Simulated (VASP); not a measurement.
Wanted: the native input for a VASP 6.6.1 run.

```
Task                   : single point
Functional             : PBEsol
Dispersion             : D3(BJ)
Potentials or basis    : VASP PAW PBE potentials, release 64 (O, Hf_pv, C)
Cutoff                 : 520 eV
k mesh                 : 12 × 12 × 1
Occupations            : gaussian, width 0.04 eV
Spin                   : no spin polarisation
Dipole correction      : yes
Further INCAR settings : ALGO = Normal; EDIFF = 1e-06; NBANDS = 26
```

The structure of Hf2CO2 lies in POSCAR:

```
Hf2CO2
1.0
    3.1812230116      0.0000000000      0.0000000000
   -1.5906115058      2.7550199431      0.0000000000
    0.0000000000      0.0000000000     25.9800000000
O Hf C
2 2 1
Direct
    0.0000000000      0.0000000000      0.5279441727
    0.3333333333      0.6666666667      0.7071151070
    0.3333333333      0.6666666667      0.5646114020
    0.0000000000      0.0000000000      0.6701984588
    0.6666666667      0.3333333333      0.6173822574
```

The cell was built by a generator and needn't be a form met in nature.

The input as run:

INCAR

```
SYSTEM = Hf2CO2
PREC = Accurate
ENCUT = 520
EDIFF = 1E-6
ISMEAR = 0
SIGMA = 0.04
LREAL = .False.
LASPH = .True.
NELM = 100
ALGO = Normal
ISIF = 2
LWAVE = .False.
LCHARG = .False.
LDIPOL = .True.
IDIPOL = 3
DIPOL = 0.5 0.5 0.617
GGA = PS
IVDW = 12
NBANDS = 26
```

KPOINTS

```
Automatic mesh
0
Gamma
  12 12 1
  0 0 0
```

Potentials or basis: VASP PAW PBE potentials, release 64 (O, Hf_pv, C).

The run is started by

```console
$ cat potpaw_PBE.64/O/POTCAR potpaw_PBE.64/Hf_pv/POTCAR potpaw_PBE.64/C/POTCAR > POTCAR
$ mpirun -np 1 vasp_std > vasp.out
```

It gave:

```yaml
Largest_force: 0.175 eV/Å
Band_gap_on_the_k_mesh: 0.81 eV, indirect (least direct gap 1.89 eV)
Dispersion_energy_per_atom: -0.171 eV
```

Caveat: the PAW data sets were made with another functional, which shifts forces and pressure a little; spin-orbit coupling is left out, which moves the levels of the heavy elements.

Run time: 2.2 min on 1 thread of Intel(R) Xeon(R) Platinum 8559C (Emerald Rapids), on a shared host, peak memory 0.39 GiB.
